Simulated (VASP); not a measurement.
# YLuAs2 (P1) in VASP: single point with PBEsol

Aim: the single point of YLuAs2 with PBEsol.

All numbers are computed with VASP 6.6.1; they aren't measurements. Logs are shortened: lines on timing, memory, paths and dates and some standing lists are left out, and cuts for length are marked.

## (1) The cell of the first run

The typed cell holds 16 atoms: a = 8.120 Å, b = 8.120 Å, c = 5.736 Å, α = 90.00°, β = 90.00°, γ = 90.00°.

## (2) Single point, PBEsol

Contents of INCAR:

```
SYSTEM = YLuAs2
PREC     = Accurate       ! precision mode
ENCUT    = 520            ! plane-wave cutoff, eV
EDIFF    = 1E-6           ! SCF threshold, eV
ISMEAR   = -1             ! smearing method
SIGMA    = 0.086          ! smearing width, eV
LREAL    = Auto         
LASPH    = .True.         ! aspherical terms in the spheres
NELM     = 80             ! most SCF steps
ALGO     = Normal         ! electronic algorithm
ISIF     = 2              ! what is computed and relaxed
LWAVE    = .False.        ! write WAVECAR
LCHARG   = .False.        ! write CHGCAR
GGA      = PS             ! functional
NBANDS   = 106            ! bands
```

Contents of KPOINTS:

```
Automatic mesh
0
Gamma
  2 2 2
  0 0 0
```

Contents of POSCAR:

```
YLuAs2
1.0
    8.1198060000      0.0000000000      0.0000000000
    0.0000000000      8.1198060000      0.0000000000
    0.0000000000      0.0000000000      5.7358830000
Y As Lu
4 8 4
Direct
    0.0007384413      0.0000708145     -0.0089867593
   -0.0044531852      0.4964465900      0.0024041634
    0.4969001722     -0.0003544420     -0.0052474920
    0.5092026829      0.5007593777      0.0104906254
    0.0006093742      0.0012721979      0.5032295812
    0.2522906335      0.2532760019      0.0013954260
    0.0033066061      0.5073516535      0.4880540625
    0.2490704827      0.7516852004      0.0108410510
    0.5017675299     -0.0128235822      0.4933264852
    0.7555781505      0.2464865540      0.0006110655
    0.4984813677      0.4988411053      0.5046923028
    0.7430545754      0.7505463800      0.0065886979
    0.2476732818      0.2484071664      0.4972128964
    0.2512532935      0.7569764598      0.4968270796
    0.7451617686      0.2522797958      0.4989458467
    0.7515833506      0.7468398876      0.5043464101
```

Potentials or basis: VASP PAW PBE potentials, release 64 (Y_sv, As, Lu).

Launch:

```
$ cat potpaw_PBE.64/Y_sv/POTCAR potpaw_PBE.64/As/POTCAR potpaw_PBE.64/Lu/POTCAR > POTCAR
$ mpirun -np 1 vasp_std > vasp.out
```

OUTCAR:

```text
SYSTEM = YLuAs2
   PREC = Accurate
   ENCUT = 520
   EDIFF = 1E-6
   ISMEAR = -1
   LREAL = Auto
   LASPH = .True.
   NELM = 80
   ISIF = 2
   GGA = PS

 ion  position               nearest neighbor table
   1  0.001  0.000  0.991-   5 2.80  10 2.82   8 2.85   6 2.90  12 2.91   5 2.94  14 4.01  13 4.01
                            16 4.01   3 4.03   2 4.03  14 4.06  15 4.06  13 4.06   2 4.09   3 4.09
   2  0.996  0.496  0.002-   7 2.79  10 2.81   6 2.87  12 2.91   8 2.92   7 2.95   4 3.95  15 4.02
                            16 4.03   1 4.03  13 4.04  16 4.04  15 4.05  13 4.08   1 4.09   4 4.17
   3  0.497  1.000  0.995-  12 2.84   8 2.85   6 2.86   9 2.86   9 2.88  10 2.90  14 4.00  14 4.02
                             1 4.03  13 4.04  15 4.04  16 4.05   4 4.05  13 4.06   4 4.07  15 4.08
   4  0.509  0.501  0.010-  12 2.78  11 2.84  10 2.88   6 2.90  11 2.90   8 2.93  15 3.95   2 3.95
                            16 3.99  16 4.04  15 4.04   3 4.05  14 4.06  13 4.06   3 4.07   2 4.17
   5  0.001  0.001  0.503-   1 2.80  13 2.84  14 2.84  16 2.89  15 2.91   1 2.94
   6  0.252  0.253  0.001-  13 2.84   3 2.86   2 2.87  13 2.89   4 2.90   1 2.90
   7  0.003  0.507  0.488-   2 2.79  16 2.82  14 2.86  13 2.89  15 2.95   2 2.95
   8  0.249  0.752  0.011-  14 2.79   3 2.85   1 2.85   2 2.92   4 2.93  14 2.95
   9  0.502  0.987  0.493-  14 2.76  16 2.82   3 2.86   3 2.88  15 2.92  13 2.96
  10  0.756  0.246  0.001-   2 2.81   1 2.82  15 2.86   4 2.88  15 2.88   3 2.90
  11  0.498  0.499  0.505-  15 2.83   4 2.84  16 2.88  13 2.88   4 2.90  14 2.90
  12  0.743  0.751  0.007-   4 2.78   3 2.84  16 2.86  16 2.88   2 2.91   1 2.91
  13  0.248  0.248  0.497-   5 2.84   6 2.84  11 2.88   7 2.89   6 2.89   9 2.96   1 4.01   2 4.04
                             3 4.04   3 4.06   4 4.06   1 4.06   2 4.08
  14  0.251  0.757  0.497-   9 2.76   8 2.79   5 2.84   7 2.86  11 2.90   8 2.95   3 4.00   1 4.01
                             3 4.02   1 4.06   4 4.06
  15  0.745  0.252  0.499-  11 2.83  10 2.86  10 2.88   5 2.91   9 2.92   7 2.95   4 3.95   2 4.02
                             4 4.04   3 4.04   2 4.05   1 4.06   3 4.08
  16  0.752  0.747  0.504-   9 2.82   7 2.82  12 2.86  11 2.88  12 2.88   5 2.89   4 3.99   1 4.01
                             2 4.03   4 4.04   2 4.04   3 4.05

  LATTYP: Found a simple tetragonal cell.
 ALAT       =     8.1198060000
 C/A-ratio  =     0.7064064092

  Lattice vectors:

 A1 = (   8.1198060000,   0.0000000000,   0.0000000000)
 A2 = (   0.0000000000,   8.1198060000,   0.0000000000)
 A3 = (   0.0000000000,   0.0000000000,   5.7358830000)

Analysis of symmetry for initial positions (statically):
=====================================================================
 Subroutine PRICEL returns:
 Original cell was already a primitive cell.

 Routine SETGRP: Setting up the symmetry group for a
 simple tetragonal supercell.

 Subroutine GETGRP returns: Found  1 space group operations
 (whereof  1 operations were pure point group operations)
 out of a pool of 16 trial point group operations.

The static configuration has the point symmetry C_1 .

Analysis of symmetry for dynamics (positions and initial velocities):
=====================================================================
 Subroutine PRICEL returns:
 Original cell was already a primitive cell.

 Routine SETGRP: Setting up the symmetry group for a
 simple tetragonal supercell.

 Subroutine GETGRP returns: Found  1 space group operations
 (whereof  1 operations were pure point group operations)
 out of a pool of 16 trial point group operations.

The dynamic configuration has the point symmetry C_1 .

 Subroutine INISYM returns: Found  1 space group operations
 (whereof  1 operations are pure point group operations),
 and found     1 'primitive' translations

----------------------------------------------------------------------------------------

                                     Primitive cell

  volume of cell :     378.1739

  direct lattice vectors                    reciprocal lattice vectors
     8.119806000  0.000000000  0.000000000     0.123155652  0.000000000  0.000000000
     0.000000000  8.119806000  0.000000000     0.000000000  0.123155652  0.000000000
     0.000000000  0.000000000  5.735883000     0.000000000  0.000000000  0.174341074

  length of vectors
     8.119806000  8.119806000  5.735883000     0.123155652  0.123155652  0.174341074

  position of ions in fractional coordinates (direct lattice)
     0.000738441  0.000070814  0.991013241
     0.995546815  0.496446590  0.002404163
     0.496900172  0.999645558  0.994752508
     0.509202683  0.500759378  0.010490625
     0.000609374  0.001272198  0.503229581
     0.252290634  0.253276002  0.001395426
[... 8 lines left out ...]
     0.745161769  0.252279796  0.498945847
     0.751583351  0.746839888  0.504346410

  ion indices of the primitive-cell ions
   primitive index   ion index
                 1           1
                 2           2
                 3           3
                 4           4
                 5           5
                 6           6
[... 8 lines left out ...]
                15          15
                16          16

----------------------------------------------------------------------------------------

 KPOINTS: Automatic mesh

Automatic generation of k-mesh.
 Grid dimensions read from file:
 generate k-points for:    2    2    2

 Generating k-lattice:

  Cartesian coordinates                     Fractional coordinates (reciprocal lattice)
     0.061577826  0.000000000  0.000000000     0.500000000  0.000000000  0.000000000
     0.000000000  0.061577826  0.000000000     0.000000000  0.500000000  0.000000000
     0.000000000  0.000000000  0.087170537     0.000000000  0.000000000  0.500000000

  Length of vectors
     0.061577826  0.061577826  0.087170537

  Shift w.r.t. Gamma in fractional coordinates (k-lattice)
     0.000000000  0.000000000  0.000000000

 Subroutine IBZKPT returns following result:
 ===========================================

 Found      8 irreducible k-points:

 Following reciprocal coordinates:
            Coordinates               Weight
  0.000000  0.000000  0.000000      1.000000
  0.500000  0.000000  0.000000      1.000000
  0.000000  0.500000  0.000000      1.000000
  0.500000  0.500000  0.000000      1.000000
  0.000000  0.000000  0.500000      1.000000
  0.500000  0.000000  0.500000      1.000000
  0.000000  0.500000  0.500000      1.000000
  0.500000  0.500000  0.500000      1.000000
   k-points           NKPTS =      8   k-points in BZ     NKDIM =      8   number of bands    NBANDS=    106
   number of dos      NEDOS =    301   number of ions     NIONS =     16
   total plane-waves  NPLWV = 172800
   dimension x,y,z NGX =    60 NGY =   60 NGZ =   48
   dimension x,y,z NGXF=   120 NGYF=  120 NGZF=   96
   ions per type =               4   8   4
   NGX,Y,Z   is equivalent  to a cutoff of  12.28, 12.28, 13.91 a.u.
   NGXF,Y,Z  is equivalent  to a cutoff of  24.57, 24.57, 27.82 a.u.
 SYSTEM =  YLuAs2
   PREC   = accura    normal or accurate (medium, high low for compatibility)
   ISTART =      0    job   : 0-new  1-cont  2-samecut
   ICHARG =      2    charge: 1-file 2-atom 10-const
   ISPIN  =      1    spin polarized calculation?
   LNONCOLLINEAR =      F non collinear calculations
   LSORBIT =      F    spin-orbit coupling
   LASPH  =      T    aspherical Exc in radial PAW
   ENCUT  =  520.0 eV  38.22 Ry    6.18 a.u.  15.10 15.10 10.66*2*pi/ulx,y,z
   NELM   =     80;   NELMIN=  2; NELMDL= -5     # of ELM steps
   EDIFF  = 0.1E-05   stopping-criterion for ELM
   LREAL  =      T    real-space projection
   EDIFFG = 0.1E-04   stopping-criterion for IOM
   NSW    =      0    number of steps for IOM
   IBRION =     -1    ionic relax: 0-MD 1-quasi-New 2-CG
   NFREE  =      0    steps in history (QN), initial steepest desc. (CG)
   ISIF   =      2    stress and relaxation
   ISYM   =      2    0-nonsym 1-usesym 2-fastsym
   POTIM  = 0.5000    time-step for ionic-motion
   TEBEG  =    0.0;   TEEND  =   0.0 temperature during run
   PSTRESS=    0.0 pullay stress
   NELECT =     184.0000    total number of electrons
   NUPDOWN=      -1.0000    fix difference up-down
   EMIN   =  10.00;   EMAX   =-10.00  energy-range for DOS
   EFERMI =   0.00;   METHOD = LEGACY
   ISMEAR =    -1;   SIGMA  =   0.09  broadening in eV -4-tet -1-fermi 0-gaus
   EFERMI_NEDOS =   21; number of points for ismear=-14 and -15
   IALGO  =     38    algorithm
   IMIX   =      4    mixing-type and parameters
     AMIX     =   0.40;   BMIX     =  1.00
     AMIX_MAG =   1.60;   BMIX_MAG =  1.00
  volume/ion in A,a.u.               =      23.64       159.50
  Fermi-wavevector in a.u.,A,eV,Ry     =   1.287608  2.433226 22.557557  1.657934
  Thomas-Fermi vector in A             =   2.419612
   LORBIT       =      0    0 simple, 1 ext, 2 COOP (PROOUT), +10 PAW based schemes
   GGA     = PS    functional components
   LHFCALC =     F    Hartree Fock is set to
   AEXX    =    0.0000 exact exchange contribution
   IVDW    =     0    specifies the selected vdW correction
   LEPSILON=     F    determine dielectric tensor
   LRPA    =     F    only Hartree local field effects (RPA)
 non-spin polarized calculation
  energy-cutoff  :      520.00
  volume of cell :      378.17
 maximum number of plane-waves:     10224
   NGX = 31   NGY = 31   NGZ = 21

 number of electron     184.0000002 magnetization

 Free energy of the ion-electron system (eV)
  ---------------------------------------------------
  ext. energy  EPLUGINS =         0.00000000
  ---------------------------------------------------
  free energy    TOTEN  =      -111.51542475 eV

  energy without entropy =     -111.49669290  energy(sigma->0) =     -111.50605882

 E-fermi :   3.6444     XC(G=0): -10.5201

 val. band max:        3.2700556793   @ k =   0.0000   0.0000   0.0000
 cond. band min:       3.9703557551   @ k =   0.0000   0.0000   0.5000
 fundamental gap:      0.7003000758
 Fermi energy:         3.6443688085

 k-point     1 :       0.0000    0.0000    0.0000
  band No.  band energies     occupation
      1     -52.4546      2.00000
      2     -52.4225      2.00000
      3     -52.3361      2.00000
      4     -52.2902      2.00000
      5     -38.4753      2.00000
      6     -38.4613      2.00000
[... 845 lines left out ...]
    103       7.2995      0.00000
    104       7.3146      0.00000
 [bands above 104 left out]

------------------------ aborting loop because EDIFF is reached ----------------------------------------

  FORCE on cell =-STRESS in cart. coord.  units (eV):
  Direction    XX          YY          ZZ          XY          YZ          ZX
  --------------------------------------------------------------------------------------
  -------------------------------------------------------------------------------------
  Total       -5.4978009     -5.6014844     -2.7930452      0.1451646      0.0324557      0.0466364
  in kB      -23.2920654    -23.7313324    -11.8330568      0.6150066      0.1375024      0.1975803
  external PRESSURE =     -19.6188182 kB  Pullay stress =       0.0000000 kB

 VOLUME and BASIS-vectors are now :
 -----------------------------------------------------------------------------
  energy-cutoff  :      520.00
  volume of cell :      378.17
      direct lattice vectors                 reciprocal lattice vectors
     8.119806000  0.000000000  0.000000000     0.123155652  0.000000000  0.000000000
     0.000000000  8.119806000  0.000000000     0.000000000  0.123155652  0.000000000
     0.000000000  0.000000000  5.735883000     0.000000000  0.000000000  0.174341074

 POSITION                                       TOTAL-FORCE (eV/Angst)
 -----------------------------------------------------------------------------------
      0.00600      0.00058      5.68434         0.073425     -0.090816      0.430143
      8.08365      4.03105      0.01379         0.325042      0.302597     -0.396397
      4.03473      8.11693      5.70578         0.057198      0.043092      0.060923
      4.13463      4.06607      0.06017        -0.546540     -0.143061     -0.297820
      0.00495      0.01033      2.88647        -0.178913     -0.005302     -0.380248
      2.04855      2.05655      0.00800        -0.084349     -0.049544     -0.143056
[... 8 lines left out ...]
      6.05057      2.04846      2.86190         0.165373     -0.153299      0.025428
      6.10271      6.06420      2.89287         0.035075      0.072495      0.014396
 -----------------------------------------------------------------------------------
    total drift:                                0.002326      0.004439     -0.004718

  FREE ENERGIE OF THE ION-ELECTRON SYSTEM (eV)
  ---------------------------------------------------
  free  energy   TOTEN  =      -111.5154247471 eV

  energy  without entropy=     -111.4966928971  energy(sigma->0) =     -111.50605882
```

Run time: 9.6 min. Hardware: 1 thread of Intel Xeon Platinum 8259CL at 2.50GHz (Skylake/Cascade Lake), shared host; peak memory 0.56 GiB.

What came out:

```yaml
Free_energy: -111.5154 eV
Pressure: -2.0 GPa
Largest_force: 0.750 eV/Å
Band_gap_on_the_k_mesh: 0.70 eV
```

Forces in eV/Å, atoms in the order of the input:
```
Y    0.073 -0.091  0.430
Y    0.325  0.303 -0.396
Y    0.057  0.043  0.061
Y   -0.547 -0.143 -0.298
As  -0.179 -0.005 -0.380
As  -0.084 -0.050 -0.143
As  -0.047 -0.354  0.630
As   0.018 -0.203 -0.484
As   0.087  0.731  0.145
As  -0.359  0.040 -0.027
As  -0.017 -0.038  0.162
As   0.496  0.103 -0.175
Lu   0.151  0.118  0.115
Lu  -0.175 -0.372  0.321
Lu   0.165 -0.153  0.025
Lu   0.035  0.072  0.014
```

Stress tensor (GPa, compression positive):
```
-2.33  0.06  0.02
 0.06 -2.37  0.01
 0.02  0.01 -1.18
```

Caveat: the k points lie up to 0.55 Å⁻¹ apart; the atoms stand as in a frame of molecular dynamics; the PAW data sets were made with another functional, which shifts forces and pressure a little; spin-orbit coupling is left out, which moves the levels of the heavy elements. A k mesh can miss the band edges.
